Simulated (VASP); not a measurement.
# TiBO3 (R-3c) in VASP: single point with r2SCAN+U

Aim: the single point of TiBO3 with r2SCAN+U.

Program: VASP 6.6.1. These are calculated values, not measurements. Logs are shortened: lines on timing, memory, paths and dates and some standing lists are left out, and cuts for length are marked.

### 1 The cell of the first run

The structure is trigonal, space group R-3c (No. 167). The conventional cell has a = 4.804 Å, b = 4.804 Å, c = 15.045 Å, α = 90.00°, β = 90.00°, γ = 120.00°. Within 2.8 Å of Ti (site symmetry -3) lie 6 O at 2.11 Å. B (site symmetry 32) has 3 O at 1.43 Å within 1.9 Å. Within 1.9 Å of O (site symmetry 2) lie 1 B at 1.43 Å.

### 2 Single point, r2SCAN+U, collinear spin

The input, POSCAR:

```
TiBO3
1.0
    4.8039033600      0.0000000000      0.0000000000
   -2.4019521900      4.1603061300      0.0000000000
    0.0000000000     -2.7735343700      5.0150649500
Ti B O
2 2 6
Direct
    0.0000000000      0.0000000000      0.0000000000
    0.5000000000      0.0000000000      0.5000000000
    0.2500000000      0.5000000000      0.7500000000
    0.7500000000      0.5000000000      0.2500000000
    0.5483800000      0.5000000000      0.7500000000
    0.2500000000      0.7983800000      0.7500000000
    0.9516200000      0.2016200000      0.7500000000
    0.4516200000      0.5000000000      0.2500000000
    0.7500000000      0.2016200000      0.2500000000
    0.0483800000      0.7983800000      0.2500000000
```

The input, INCAR.step1:

```
SYSTEM = TiBO3
PREC = Accurate
ENCUT = 660
ISMEAR = -1
SIGMA = 0.0607
LREAL = .False.
LASPH = .True.
NELM = 200
ISPIN = 2
MAGMOM = 1 1 0 0 0 0 0 0 0 0
LMAXMIX = 4
LDAU = .True.
LDAUTYPE = 2
LDAUL = 2 -1 1
LDAUU = 6.41 0 2.59
LDAUJ = 0 0 0
ISYM = 0
NBANDS = 48
GGA = PE
ALGO = Normal
EDIFF = 1E-5
LWAVE = .True.
LCHARG = .False.
GGA_COMPAT = .False.
KPAR = 4
```

The input, INCAR.step2:

```
SYSTEM = TiBO3
PREC = Accurate
ENCUT = 660
EDIFF = 1E-6
ISMEAR = -1
SIGMA = 0.0607
LREAL = .False.
LASPH = .True.
NELM = 200
ALGO = Normal
ISIF = 2
LWAVE = .False.
LCHARG = .False.
ISPIN = 2
MAGMOM = 1 1 0 0 0 0 0 0 0 0
LORBIT = 11
LMAXMIX = 4
LDAU = .True.
LDAUTYPE = 2
LDAUL = 2 -1 1
LDAUU = 6.41 0 2.59
LDAUJ = 0 0 0
LDAUPRINT = 1
METAGGA = R2SCAN
LMIXTAU = .True.
ISYM = 0
NBANDS = 48
ISTART = 1
GGA_COMPAT = .False.
KPAR = 4
```

The input, KPOINTS:

```
Automatic mesh
0
Gamma
  5 5 5
  0 0 0
```

Potentials or basis: VASP PAW PBE potentials, release 64 (Ti_sv, B, O).

Command:

```console
$ cat potpaw_PBE.64/Ti_sv/POTCAR potpaw_PBE.64/B/POTCAR potpaw_PBE.64/O/POTCAR > POTCAR
$ cp INCAR.step1 INCAR
$ mpirun -np 4 vasp_std > vasp.out
$ cp INCAR.step2 INCAR
$ mpirun -np 4 vasp_std > vasp.out
```

OUTCAR:

```text
SYSTEM = TiBO3
   PREC = Accurate
   ENCUT = 660
   EDIFF = 1E-6
   ISMEAR = -1
   LREAL = .False.
   LASPH = .True.
   NELM = 200
   ISIF = 2
   ISPIN = 2
   LORBIT = 11
   METAGGA = R2SCAN
   ISYM = 0
   ISTART = 1

 ion  position               nearest neighbor table
   1  0.000  0.000  0.000-   6 2.11   9 2.11   7 2.11  10 2.11   8 2.11   5 2.11
   2  0.500  0.000  0.500-   7 2.11  10 2.11   9 2.11   6 2.11   5 2.11   8 2.11
   3  0.250  0.500  0.750-   5 1.43   7 1.43   6 1.43
   4  0.750  0.500  0.250-   8 1.43  10 1.43   9 1.43
   5  0.548  0.500  0.750-   3 1.43   1 2.11   2 2.11
   6  0.250  0.798  0.750-   3 1.43   1 2.11   2 2.11
   7  0.952  0.202  0.750-   3 1.43   2 2.11   1 2.11
   8  0.452  0.500  0.250-   4 1.43   1 2.11   2 2.11
   9  0.750  0.202  0.250-   4 1.43   1 2.11   2 2.11
  10  0.048  0.798  0.250-   4 1.43   2 2.11   1 2.11

IMPORTANT INFORMATION: All symmetrisations will be switched off!
NOSYMM: (Re-)initialisation of all symmetry stuff for point group C_1.

----------------------------------------------------------------------------------------

                                     Primitive cell

  volume of cell :     100.2296

  direct lattice vectors                    reciprocal lattice vectors
     4.803903360  0.000000000  0.000000000     0.208164054  0.120183489  0.066466345
    -2.401952190  4.160306130  0.000000000     0.000000000  0.240366927  0.132932662
     0.000000000 -2.773534370  5.015064950     0.000000000  0.000000000  0.199399212

  length of vectors
     4.803903360  4.803906891  5.730913483     0.249387489  0.274676814  0.199399212

  position of ions in fractional coordinates (direct lattice)
     0.000000000  0.000000000  0.000000000
     0.500000000  1.000000000  0.500000000
     0.250000000  0.500000000  0.750000000
     0.750000000  0.500000000  0.250000000
     0.548380000  0.500000000  0.750000000
     0.250000000  0.798380000  0.750000000
     0.951620000  0.201620000  0.750000000
     0.451620000  0.500000000  0.250000000
     0.750000000  0.201620000  0.250000000
     0.048380000  0.798380000  0.250000000

  ion indices of the primitive-cell ions
   primitive index   ion index
                 1           1
                 2           2
                 3           3
                 4           4
                 5           5
                 6           6
                 7           7
                 8           8
                 9           9
                10          10

----------------------------------------------------------------------------------------

 KPOINTS: Automatic mesh

Automatic generation of k-mesh.
 Grid dimensions read from file:
 generate k-points for:    5    5    5

 Generating k-lattice:

  Cartesian coordinates                     Fractional coordinates (reciprocal lattice)
     0.041632811  0.024036698  0.013293269     0.200000000 -0.000000000  0.000000000
     0.000000000  0.048073385  0.026586532     0.000000000  0.200000000  0.000000000
     0.000000000  0.000000000  0.039879842     0.000000000  0.000000000  0.200000000

  Length of vectors
     0.049877498  0.054935363  0.039879842

  Shift w.r.t. Gamma in fractional coordinates (k-lattice)
     0.000000000  0.000000000  0.000000000

 Subroutine IBZKPT returns following result:
 ===========================================

 Found     63 irreducible k-points:
[... 114 lines left out ...]
  o =  0.1158  v = -0.5337 -0.7477  0.0206 -0.3903  0.0580  0.0000  0.0000  0.0000  0.0000  0.0000      0.0000  0.0000  0.0000  0.0000  0.0000  0.0000  0.0000  0.0000  0.0000  0.0000
  o =  0.1201  v =  0.0608  0.3843  0.0061 -0.7368  0.5530  0.0000  0.0000  0.0000  0.0000  0.0000      0.0000  0.0000  0.0000  0.0000  0.0000  0.0000  0.0000  0.0000  0.0000  0.0000
  o =  0.1235  v =  0.0000  0.0000  0.0000  0.0000  0.0000  0.4891  0.7523 -0.0520  0.4286 -0.0920      0.0000  0.0000  0.0000  0.0000  0.0000  0.0000  0.0000  0.0000  0.0000  0.0000
  o =  0.1385  v =  0.0000  0.0000  0.0000  0.0000  0.0000 -0.0841 -0.4262 -0.0192  0.7280 -0.5300      0.0000  0.0000  0.0000  0.0000  0.0000  0.0000  0.0000  0.0000  0.0000  0.0000
  o =  0.9184  v =  0.0000  0.0000  0.0000  0.0000  0.0000 -0.2259  0.2988 -0.0217 -0.4440 -0.8137      0.0000  0.0000  0.0000  0.0000  0.0000  0.0000  0.0000  0.0000  0.0000  0.0000

atom =   2  type =  1  l = 2

 onsite density matrix

spin component  1

  0.0494 -0.0414 -0.0007  0.0188 -0.0001
 -0.0414  0.0888  0.0015  0.0001  0.0139
 -0.0007  0.0015  0.0315  0.0003  0.0007
  0.0188  0.0001  0.0003  0.0882  0.0425
 -0.0001  0.0139  0.0007  0.0425  0.0486

spin component  2

  0.3635  0.0783 -0.0116 -0.2325  0.3223
  0.0783  0.1479  0.0003 -0.1024  0.1375
 -0.0116  0.0003  0.0383  0.0078 -0.0078
 -0.2325 -0.1024  0.0078  0.3128 -0.2170
  0.3223  0.1375 -0.0078 -0.2170  0.3809

 occupancies and eigenvectors

  o =  0.0171  v = -0.5914 -0.2301  0.0147  0.5062 -0.5838  0.0000  0.0000  0.0000  0.0000  0.0000      0.0000  0.0000  0.0000  0.0000  0.0000  0.0000  0.0000  0.0000  0.0000  0.0000
  o =  0.0220  v =  0.5901  0.4911 -0.0015  0.2178 -0.6026  0.0000  0.0000  0.0000  0.0000  0.0000      0.0000  0.0000  0.0000  0.0000  0.0000  0.0000  0.0000  0.0000  0.0000  0.0000
  o =  0.0251  v =  0.0000  0.0000  0.0000  0.0000  0.0000 -0.6131 -0.4571 -0.0511 -0.1953  0.6120      0.0000  0.0000  0.0000  0.0000  0.0000  0.0000  0.0000  0.0000  0.0000  0.0000
  o =  0.0315  v =  0.0188 -0.0133  0.9997 -0.0122  0.0007  0.0000  0.0000  0.0000  0.0000  0.0000      0.0000  0.0000  0.0000  0.0000  0.0000  0.0000  0.0000  0.0000  0.0000  0.0000
  o =  0.0378  v =  0.0000  0.0000  0.0000  0.0000  0.0000  0.0037 -0.0665  0.9970 -0.0272  0.0286      0.0000  0.0000  0.0000  0.0000  0.0000  0.0000  0.0000  0.0000  0.0000  0.0000
  o =  0.1158  v =  0.3236 -0.7184 -0.0207 -0.4419 -0.4283  0.0000  0.0000  0.0000  0.0000  0.0000      0.0000  0.0000  0.0000  0.0000  0.0000  0.0000  0.0000  0.0000  0.0000  0.0000
  o =  0.1201  v = -0.4437  0.4354  0.0057 -0.7077 -0.3356  0.0000  0.0000  0.0000  0.0000  0.0000      0.0000  0.0000  0.0000  0.0000  0.0000  0.0000  0.0000  0.0000  0.0000  0.0000
  o =  0.1235  v =  0.0000  0.0000  0.0000  0.0000  0.0000  0.3297 -0.7529 -0.0524 -0.4275 -0.3728      0.0000  0.0000  0.0000  0.0000  0.0000  0.0000  0.0000  0.0000  0.0000  0.0000
  o =  0.1385  v =  0.0000  0.0000  0.0000  0.0000  0.0000  0.4126 -0.4075 -0.0184  0.7387  0.3431      0.0000  0.0000  0.0000  0.0000  0.0000  0.0000  0.0000  0.0000  0.0000  0.0000
  o =  0.9184  v =  0.0000  0.0000  0.0000  0.0000  0.0000 -0.5876 -0.2320  0.0173  0.4824 -0.6066      0.0000  0.0000  0.0000  0.0000  0.0000  0.0000  0.0000  0.0000  0.0000  0.0000

 number of electron      65.9999996 magnetization      -1.9999999

 Free energy of the ion-electron system (eV)
  ---------------------------------------------------
  ext. energy  EPLUGINS =         0.00000000
  ---------------------------------------------------
  free energy    TOTEN  =       -88.85936793 eV

  energy without entropy =      -88.85936793  energy(sigma->0) =      -88.85936793

 E-fermi :   4.9670     XC(G=0): -11.5940

 val. band max:        3.5504145848   @ k =  -0.4000   0.4000   0.2000
 cond. band min:       8.1120101300   @ k =   0.0000   0.4000  -0.0000
 fundamental gap:      4.5615955451
 Fermi energy:         4.9670448117

 spin component 1

 k-point     1 :       0.0000    0.0000    0.0000
  band No.  band energies     occupation
      1     -54.6786      1.00000
      2     -54.6725      1.00000
      3     -30.7890      1.00000
      4     -30.7547      1.00000
      5     -29.3839      1.00000
      6     -29.3471      1.00000
[... 2297 lines left out ...]
     44      11.6887      0.00000
     45      12.0012      0.00000

 [... further k-points ...]

 [bands above 45 left out]

------------------------ aborting loop because EDIFF is reached ----------------------------------------

  FORCE on cell =-STRESS in cart. coord.  units (eV):
  Direction    XX          YY          ZZ          XY          YZ          ZX
  --------------------------------------------------------------------------------------
  -------------------------------------------------------------------------------------
  Total      -10.7785527     -9.5346523      1.1722702      1.0459161      0.0021180     -0.0031881
  in kB     -172.2958906   -152.4120585     18.7388186     16.7190390      0.0338561     -0.0509622
  external PRESSURE =    -101.9897101 kB  Pullay stress =       0.0000000 kB

 VOLUME and BASIS-vectors are now :
 -----------------------------------------------------------------------------
  energy-cutoff  :      660.00
  volume of cell :      100.23
      direct lattice vectors                 reciprocal lattice vectors
     4.803903360  0.000000000  0.000000000     0.208164054  0.120183489  0.066466345
    -2.401952190  4.160306130  0.000000000     0.000000000  0.240366927  0.132932662
     0.000000000 -2.773534370  5.015064950     0.000000000  0.000000000  0.199399212

 POSITION                                       TOTAL-FORCE (eV/Angst)
 -----------------------------------------------------------------------------------
      0.00000      0.00000      0.00000        -0.000076     -0.000143     -0.000082
      2.40195     -1.38677      2.50753        -0.000089     -0.000129      0.000077
     -0.00000      0.00000      3.76130         0.086833      0.145189     -0.000040
      2.40195      1.38677      1.25377        -0.086861     -0.145237      0.000041
      1.43339      0.00000      3.76130        -2.294671     -0.160867     -0.063371
     -0.71669      1.24135      3.76130         1.004330     -2.066164      0.064952
      4.08721     -1.24135      3.76130         1.123039      1.949935     -0.001606
      0.96856      1.38677      1.25377         2.294769      0.160988      0.063547
      3.11865      0.14542      1.25377        -1.004270      2.066305     -0.065124
     -1.68526      2.62812      1.25377        -1.123004     -1.949878      0.001605
 -----------------------------------------------------------------------------------
    total drift:                                0.000002      0.000004     -0.000001

  FREE ENERGIE OF THE ION-ELECTRON SYSTEM (eV)
  ---------------------------------------------------
  free  energy   TOTEN  =       -88.8593679330 eV

  energy  without entropy=      -88.8593679330  energy(sigma->0) =      -88.85936793

 total charge

# of ion       s       p       d       tot
------------------------------------------
    1        2.155   6.164   1.533   9.852
    2        2.155   6.164   1.533   9.852
    3        0.682   1.240   0.000   1.921
    4        0.682   1.240   0.000   1.921
    5        1.552   3.641   0.000   5.192
    6        1.552   3.641   0.000   5.192
    7        1.552   3.640   0.000   5.193
    8        1.552   3.641   0.000   5.192
    9        1.552   3.641   0.000   5.192
   10        1.552   3.640   0.000   5.193
--------------------------------------------------
tot         14.985  36.650   3.066  54.700

 magnetization (x)

# of ion       s       p       d       tot
------------------------------------------
    1       -0.009  -0.007  -0.933  -0.949
    2       -0.009  -0.007  -0.933  -0.949
    3       -0.003  -0.005   0.000  -0.008
    4       -0.003  -0.005   0.000  -0.008
    5        0.001   0.006   0.000   0.006
    6        0.001   0.006   0.000   0.006
    7        0.001   0.010   0.000   0.011
    8        0.001   0.006   0.000   0.006
    9        0.001   0.006   0.000   0.006
   10        0.001   0.010   0.000   0.011
--------------------------------------------------
tot         -0.019   0.021  -1.867  -1.865
```

Run time: 12 min. Hardware: 4 MPI ranks of Intel Xeon 6975P-C (Granite Rapids), shared host; peak memory 0.79 GiB.

Results:

```
Free energy                                           : -88.8594 eV
Pressure                                              : -10.2 GPa
Largest force                                         : 2.301 eV/Å
Band gap on the k mesh                                : 4.56 eV (least direct gap 4.78 eV)
Net moment                                            : -2.00 μB per cell
Site moments                                          : Ti -0.95; B -0.01; O +0.01 μB
Valence electrons inside the program's atomic spheres : Ti 9.85; B 1.92; O 5.19
```

Forces in eV/Å, atoms in the order of the input:
```
Ti   0.000  0.000  0.000
Ti   0.000  0.000  0.000
B    0.087  0.145  0.000
B   -0.087 -0.145  0.000
O   -2.295 -0.161 -0.063
O    1.004 -2.066  0.065
O    1.123  1.950 -0.002
O    2.295  0.161  0.064
O   -1.004  2.066 -0.065
O   -1.123 -1.950  0.002
```

Stress tensor (GPa, compression positive):
```
-17.23   1.67  -0.01
  1.67 -15.24   0.00
 -0.01   0.00   1.87
```

Eigenvalues of the final occupation matrices:
```csv
site,spin,trace,eigenvalues
site 1 d,1,0.31,0.02 0.02 0.03 0.12 0.12
site 1 d,2,1.24,0.03 0.04 0.12 0.14 0.92
site 2 d,1,0.31,0.02 0.02 0.03 0.12 0.12
site 2 d,2,1.24,0.03 0.04 0.12 0.14 0.92
```

Caveat: the stress differs along the axes, from -17 to 2 GPa; the PAW data sets were made with another functional, which shifts forces and pressure a little.
